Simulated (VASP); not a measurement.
# LaS (Fm-3m) in VASP: single point with PBEsol

Aim: the single point of LaS with PBEsol.

Program: VASP 6.6.1. These are calculated values, not measurements. Logs are shortened: lines on timing, memory, paths and dates and some standing lists are left out, and cuts for length are marked.

## 1. The cell of the first run

Symmetry: Fm-3m, No. 225, cubic system. The conventional cell has a = 5.841 Å, b = 5.841 Å, c = 5.841 Å, α = 90.00°, β = 90.00°, γ = 90.00°. Within 3.8 Å of La (site symmetry m-3m) lie 6 S at 2.92 Å. S (site symmetry m-3m) has 6 La at 2.92 Å within 3.8 Å.

## 2. Single point, PBEsol (24.91 Å³/atom)

INCAR

```
PREC = Accurate ; ENCUT = 520
EDIFF = 1E-6 ; ISMEAR = 0
SIGMA = 0.05 ; LREAL = False
LASPH = True ; NELM = 80
ALGO = Normal ; ISIF = 2
LWAVE = False ; LCHARG = True
GGA = PS ; LELF = True
LVHAR = True ; NBANDS = 16
```

KPOINTS

```
regular mesh
0
Gamma
  10 10 10
```

POSCAR

```
LaS
1.0
    0.0000000000      2.9204661312      2.9204661312
    2.9204661312      0.0000000000      2.9204661312
    2.9204661312      2.9204661312      0.0000000000
La S
1 1
Direct
    0.5000000000      0.5000000000      0.5000000000
    0.0000000000      0.0000000000      0.0000000000
```

Potentials or basis: VASP PAW PBE potentials, release 64 (La, S).

Started as:

```
$ cat potpaw_PBE.64/La/POTCAR potpaw_PBE.64/S/POTCAR > POTCAR
$ mpirun -np 1 vasp_std > vasp.out
```

OUTCAR:

```text
PREC = Accurate
   ENCUT = 520
   EDIFF = 1E-6
   ISMEAR = 0
   LREAL = False
   LASPH = True
   NELM = 80
   ISIF = 2
   GGA = PS

 ion  position               nearest neighbor table
   1  0.500  0.500  0.500-   2 2.92   2 2.92   2 2.92   2 2.92   2 2.92   2 2.92
   2  0.000  0.000  0.000-   1 2.92   1 2.92   1 2.92   1 2.92   1 2.92   1 2.92

  LATTYP: Found a face centered cubic cell.
 ALAT       =     5.8409322624

  Lattice vectors:

 A1 = (   0.0000000000,   2.9204661312,   2.9204661312)
 A2 = (   2.9204661312,   0.0000000000,   2.9204661312)
 A3 = (   2.9204661312,   2.9204661312,   0.0000000000)

Analysis of symmetry for initial positions (statically):
=====================================================================
 Subroutine PRICEL returns:
 Original cell was already a primitive cell.

 Routine SETGRP: Setting up the symmetry group for a
 face centered cubic supercell.

 Subroutine GETGRP returns: Found 48 space group operations
 (whereof 48 operations were pure point group operations)
 out of a pool of 48 trial point group operations.

The static configuration has the point symmetry O_h .

Analysis of symmetry for dynamics (positions and initial velocities):
=====================================================================
 Subroutine PRICEL returns:
 Original cell was already a primitive cell.

 Routine SETGRP: Setting up the symmetry group for a
 face centered cubic supercell.

 Subroutine GETGRP returns: Found 48 space group operations
 (whereof 48 operations were pure point group operations)
 out of a pool of 48 trial point group operations.

The dynamic configuration has the point symmetry O_h .

 Subroutine INISYM returns: Found 48 space group operations
 (whereof 48 operations are pure point group operations),
 and found     1 'primitive' translations

----------------------------------------------------------------------------------------

                                     Primitive cell

  volume of cell :      49.8180

  direct lattice vectors                    reciprocal lattice vectors
     0.000000000  2.920466131  2.920466131    -0.171205546  0.171205546  0.171205546
     2.920466131  0.000000000  2.920466131     0.171205546 -0.171205546  0.171205546
     2.920466131  2.920466131  0.000000000     0.171205546  0.171205546 -0.171205546

  length of vectors
     4.130162811  4.130162811  4.130162811     0.296536705  0.296536705  0.296536705

  position of ions in fractional coordinates (direct lattice)
     0.500000000  0.500000000  0.500000000
     0.000000000  0.000000000  0.000000000

  ion indices of the primitive-cell ions
   primitive index   ion index
                 1           1
                 2           2

----------------------------------------------------------------------------------------

 KPOINTS: regular mesh

Automatic generation of k-mesh.
 Grid dimensions read from file:
 generate k-points for:   10   10   10

 Generating k-lattice:

  Cartesian coordinates                     Fractional coordinates (reciprocal lattice)
    -0.017120555  0.017120555  0.017120555     0.100000000  0.000000000  0.000000000
     0.017120555 -0.017120555  0.017120555     0.000000000  0.100000000  0.000000000
     0.017120555  0.017120555 -0.017120555     0.000000000  0.000000000  0.100000000

  Length of vectors
     0.029653671  0.029653671  0.029653671

  Shift w.r.t. Gamma in fractional coordinates (k-lattice)
     0.000000000  0.000000000  0.000000000

 Subroutine IBZKPT returns following result:
 ===========================================

 Found     47 irreducible k-points:

 Following reciprocal coordinates:
            Coordinates               Weight
  0.000000  0.000000  0.000000      1.000000
  0.100000  0.000000  0.000000      8.000000
  0.200000  0.000000  0.000000      8.000000
  0.300000  0.000000  0.000000      8.000000
  0.400000  0.000000  0.000000      8.000000
  0.500000  0.000000  0.000000      4.000000
[... 16 lines left out ...]
  0.300000  0.300000  0.000000      6.000000
  0.400000  0.300000  0.000000     24.000000
 [... further k-points ...]
   k-points           NKPTS =     47   k-points in BZ     NKDIM =     47   number of bands    NBANDS=     16
   number of dos      NEDOS =    301   number of ions     NIONS =      2
   total plane-waves  NPLWV =  32768
   dimension x,y,z NGX =    32 NGY =   32 NGZ =   32
   dimension x,y,z NGXF=    64 NGYF=   64 NGZF=   64
   ions per type =               1   1
   NGX,Y,Z   is equivalent  to a cutoff of  12.88, 12.88, 12.88 a.u.
   NGXF,Y,Z  is equivalent  to a cutoff of  25.76, 25.76, 25.76 a.u.
 SYSTEM =  unknown system
   PREC   = accura    normal or accurate (medium, high low for compatibility)
   ISTART =      0    job   : 0-new  1-cont  2-samecut
   ICHARG =      2    charge: 1-file 2-atom 10-const
   ISPIN  =      1    spin polarized calculation?
   LNONCOLLINEAR =      F non collinear calculations
   LSORBIT =      F    spin-orbit coupling
   LASPH  =      T    aspherical Exc in radial PAW
   ENCUT  =  520.0 eV  38.22 Ry    6.18 a.u.   7.68  7.68  7.68*2*pi/ulx,y,z
   NELM   =     80;   NELMIN=  2; NELMDL= -5     # of ELM steps
   EDIFF  = 0.1E-05   stopping-criterion for ELM
   LREAL  =      F    real-space projection
   EDIFFG = 0.1E-04   stopping-criterion for IOM
   NSW    =      0    number of steps for IOM
   IBRION =     -1    ionic relax: 0-MD 1-quasi-New 2-CG
   NFREE  =      0    steps in history (QN), initial steepest desc. (CG)
   ISIF   =      2    stress and relaxation
   ISYM   =      2    0-nonsym 1-usesym 2-fastsym
   POTIM  = 0.5000    time-step for ionic-motion
   TEBEG  =    0.0;   TEEND  =   0.0 temperature during run
   PSTRESS=    0.0 pullay stress
   NELECT =      17.0000    total number of electrons
   NUPDOWN=      -1.0000    fix difference up-down
   EMIN   =  10.00;   EMAX   =-10.00  energy-range for DOS
   EFERMI =   0.00;   METHOD = LEGACY
   ISMEAR =     0;   SIGMA  =   0.05  broadening in eV -4-tet -1-fermi 0-gaus
   EFERMI_NEDOS =   21; number of points for ismear=-14 and -15
   IALGO  =     38    algorithm
   IMIX   =      4    mixing-type and parameters
     AMIX     =   0.40;   BMIX     =  1.00
     AMIX_MAG =   1.60;   BMIX_MAG =  1.00
  volume/ion in A,a.u.               =      24.91       168.09
  Fermi-wavevector in a.u.,A,eV,Ry     =   1.144008  2.161861 17.806675  1.308754
  Thomas-Fermi vector in A             =   2.280701
   LORBIT       =      0    0 simple, 1 ext, 2 COOP (PROOUT), +10 PAW based schemes
   GGA     = PS    functional components
   LHFCALC =     F    Hartree Fock is set to
   AEXX    =    0.0000 exact exchange contribution
   IVDW    =     0    specifies the selected vdW correction
   LEPSILON=     F    determine dielectric tensor
   LRPA    =     F    only Hartree local field effects (RPA)
 non-spin polarized calculation
 Gauss-broadening in eV      SIGMA  =   0.05
  energy-cutoff  :      520.00
  volume of cell :       49.82
 maximum number of plane-waves:      1363
   NGX = 15   NGY = 15   NGZ = 15

 number of electron      16.9999999 magnetization

 Free energy of the ion-electron system (eV)
  ---------------------------------------------------
  ext. energy  EPLUGINS =         0.00000000
  ---------------------------------------------------
  free energy    TOTEN  =       -14.19421510 eV

  energy without entropy =      -14.19357945  energy(sigma->0) =      -14.19389728

 E-fermi :   8.8635     XC(G=0): -10.2710

 val. band max:        8.8602833289   @ k =  -0.1000   0.1000   0.0000
 cond. band min:       8.9546687230   @ k =  -0.3000   0.4000   0.1000
 fundamental gap:      0.0943853941
 Fermi energy:         8.8635353092

 k-point     1 :       0.0000    0.0000    0.0000
  band No.  band energies     occupation
      1     -24.1547      2.00000
      2      -7.6648      2.00000
      3      -7.6648      2.00000
      4      -7.6648      2.00000
      5      -5.0305      2.00000
      6       5.6126      2.00000
[... 8 lines left out ...]
     15      10.3501      0.00000
     16      11.0239      0.00000

 k-point     2 :       0.1000    0.0000    0.0000
  band No.  band energies     occupation
      1     -24.1471      2.00000
      2      -7.8390      2.00000
      3      -7.6706      2.00000
      4      -7.6706      2.00000
      5      -4.8319      2.00000
      6       5.2612      2.00000
[... 8 lines left out ...]
     15      10.7579      0.00000
     16      11.0254      0.00000

 k-point     3 :       0.2000    0.0000    0.0000
  band No.  band energies     occupation
      1     -24.1270      2.00000
      2      -8.2147      2.00000
      3      -7.6857      2.00000
      4      -7.6857      2.00000
      5      -4.3889      2.00000
      6       4.5161      2.00000
[... 8 lines left out ...]
     15      11.0296      0.00000
     16      11.1525      0.00000

 k-point     4 :       0.3000    0.0000    0.0000
  band No.  band energies     occupation
      1     -24.1021      2.00000
      2      -8.5882      2.00000
      3      -7.7041      2.00000
      4      -7.7041      2.00000
      5      -3.9240      2.00000
      6       3.7750      2.00000
[... 8 lines left out ...]
     15      11.0347      0.00000
     16      11.3770      0.00000

 k-point     5 :       0.4000    0.0000    0.0000
  band No.  band energies     occupation
      1     -24.0817      2.00000
      2      -8.8472      2.00000
      3      -7.7188      2.00000
      4      -7.7188      2.00000
      5      -3.5820      2.00000
      6       3.2511      2.00000
[... 8 lines left out ...]
     15      11.0388      0.00000
     16      11.6415      0.00000

 k-point     6 :       0.5000    0.0000    0.0000
  band No.  band energies     occupation
      1     -24.0739      2.00000
      2      -8.9388      2.00000
      3      -7.7244      2.00000
      4      -7.7244      2.00000
      5      -3.4560      2.00000
      6       3.0621      2.00000
[... 8 lines left out ...]
     15      11.0404      0.00000
     16      11.6589      0.00000

 k-point     7 :       0.1000    0.1000    0.0000
  band No.  band energies     occupation
      1     -24.1445      2.00000
      2      -7.8461      2.00000
      3      -7.6928      2.00000
      4      -7.6928      2.00000
      5      -4.7868      2.00000
      6       4.8911      2.00000
[... 8 lines left out ...]
     15      10.9525      0.00000
     16      11.0386      0.00000

 k-point     8 :       0.2000    0.1000    0.0000
  band No.  band energies     occupation
      1     -24.1287      2.00000
      2      -8.1164      2.00000
      3      -7.7211      2.00000
      4      -7.7032      2.00000
      5      -4.4800      2.00000
      6       4.3440      2.00000
[... 8 lines left out ...]
     15      11.0349      0.00000
     16      11.1133      0.00000

 k-point     9 :       0.3000    0.1000    0.0000
  band No.  band energies     occupation
      1     -24.1055      2.00000
      2      -8.4611      2.00000
      3      -7.7446      2.00000
      4      -7.7196      2.00000
      5      -4.0914      2.00000
      6       3.8587      2.00000
[... 8 lines left out ...]
     15      11.0257      0.00000
     16      11.2249      0.00000
[... 172 lines left out ...]
 k-point    19 :       0.5000    0.2000    0.0000
  band No.  band energies     occupation
      1     -24.0657      2.00000
      2      -8.7027      2.00000
      3      -7.9101      2.00000
      4      -7.8053      2.00000
      5      -3.9385      2.00000
      6       3.7722      2.00000
[... 8 lines left out ...]
     15      10.9897      0.00000
     16      11.3382      0.00000

 k-point    20 :      -0.4000    0.2000    0.0000
  band No.  band energies     occupation
      1     -24.0640      2.00000
      2      -8.7318      2.00000
      3      -7.9601      2.00000
      4      -7.7708      2.00000
      5      -3.8355      2.00000
      6       3.5684      2.00000
[... 8 lines left out ...]
     15      10.9794      0.00000
     16      11.4886      0.00000

 k-point    21 :      -0.3000    0.2000    0.0000
  band No.  band energies     occupation
      1     -24.0747      2.00000
      2      -8.6599      2.00000
      3      -7.9586      2.00000
      4      -7.7265      2.00000
      5      -3.8384      2.00000
      6       3.5039      2.00000
[... 8 lines left out ...]
     15      10.9795      0.00000
     16      11.6661      0.00000

 k-point    22 :      -0.2000    0.2000    0.0000
  band No.  band energies     occupation
      1     -24.0938      2.00000
      2      -8.5228      2.00000
      3      -7.8869      2.00000
      4      -7.6890      2.00000
      5      -3.9672      2.00000
      6       3.6745      2.00000
[... 8 lines left out ...]
     15      10.9929      0.00000
     16      11.3636      0.00000

 k-point    23 :       0.3000    0.3000    0.0000
  band No.  band energies     occupation
      1     -24.0858      2.00000
      2      -8.3529      2.00000
      3      -7.8542      2.00000
      4      -7.8542      2.00000
      5      -4.4360      2.00000
      6       4.0388      2.00000
[... 8 lines left out ...]
     15      11.1753      0.00000
     16      11.2406      0.00000

 k-point    24 :       0.4000    0.3000    0.0000
  band No.  band energies     occupation
      1     -24.0702      2.00000
      2      -8.4287      2.00000
      3      -7.9147      2.00000
      4      -7.8819      2.00000
      5      -4.4789      2.00000
      6       4.3074      2.00000
[... 8 lines left out ...]
     15      11.0640      0.00000
     16      11.2608      0.00000

 [... further k-points ...]

------------------------ aborting loop because EDIFF is reached ----------------------------------------

  FORCE on cell =-STRESS in cart. coord.  units (eV):
  Direction    XX          YY          ZZ          XY          YZ          ZX
  --------------------------------------------------------------------------------------
  -------------------------------------------------------------------------------------
  Total       -0.5197012     -0.5197012     -0.5197012      0.0000000      0.0000000     -0.0000000
  in kB      -16.7138997    -16.7138997    -16.7138997      0.0000000      0.0000000     -0.0000000
  external PRESSURE =     -16.7138997 kB  Pullay stress =       0.0000000 kB

 VOLUME and BASIS-vectors are now :
 -----------------------------------------------------------------------------
  energy-cutoff  :      520.00
  volume of cell :       49.82
      direct lattice vectors                 reciprocal lattice vectors
     0.000000000  2.920466131  2.920466131    -0.171205546  0.171205546  0.171205546
     2.920466131  0.000000000  2.920466131     0.171205546 -0.171205546  0.171205546
     2.920466131  2.920466131  0.000000000     0.171205546  0.171205546 -0.171205546

 POSITION                                       TOTAL-FORCE (eV/Angst)
 -----------------------------------------------------------------------------------
      2.92047      2.92047      2.92047         0.000000      0.000000     -0.000000
      0.00000      0.00000      0.00000        -0.000000     -0.000000      0.000000
 -----------------------------------------------------------------------------------
    total drift:                                0.000000     -0.000000     -0.000000

  FREE ENERGIE OF THE ION-ELECTRON SYSTEM (eV)
  ---------------------------------------------------
  free  energy   TOTEN  =       -14.1942151045 eV

  energy  without entropy=      -14.1935794478  energy(sigma->0) =      -14.19389728
```

Run time: 97 s. Hardware: 1 thread of AMD EPYC 7R13, shared host; peak memory 0.18 GiB.

What came out:

```yaml
Free_energy: -14.1942 eV
Pressure: -1.7 GPa
Band_gap_on_the_k_mesh: zero (an odd number of electrons rules out a gap without spin polarisation)
```

Levels at points of the mesh, in eV from the Fermi level:
```
           k point  band 6  band 7  band 8  band 9  band 10  band 11  band 12  band 13
(0.00, 0.00, 0.00)   -3.25   -3.25   -3.25    0.15     0.15     0.15     1.14     1.14
(0.50, 0.00, 0.00)   -5.80   -4.77   -4.77    1.16     1.59     1.59     1.96     1.96
(0.50, 0.50, 0.00)   -3.66   -3.30   -3.30   -1.95     1.78     1.80     1.92     1.92
```

Caveat: the PAW data sets were made with another functional, which shifts forces and pressure a little; spin-orbit coupling is left out, which moves the levels of the heavy elements.

The gap in the log of VASP goes by the Fermi energy; the results here count the filled bands.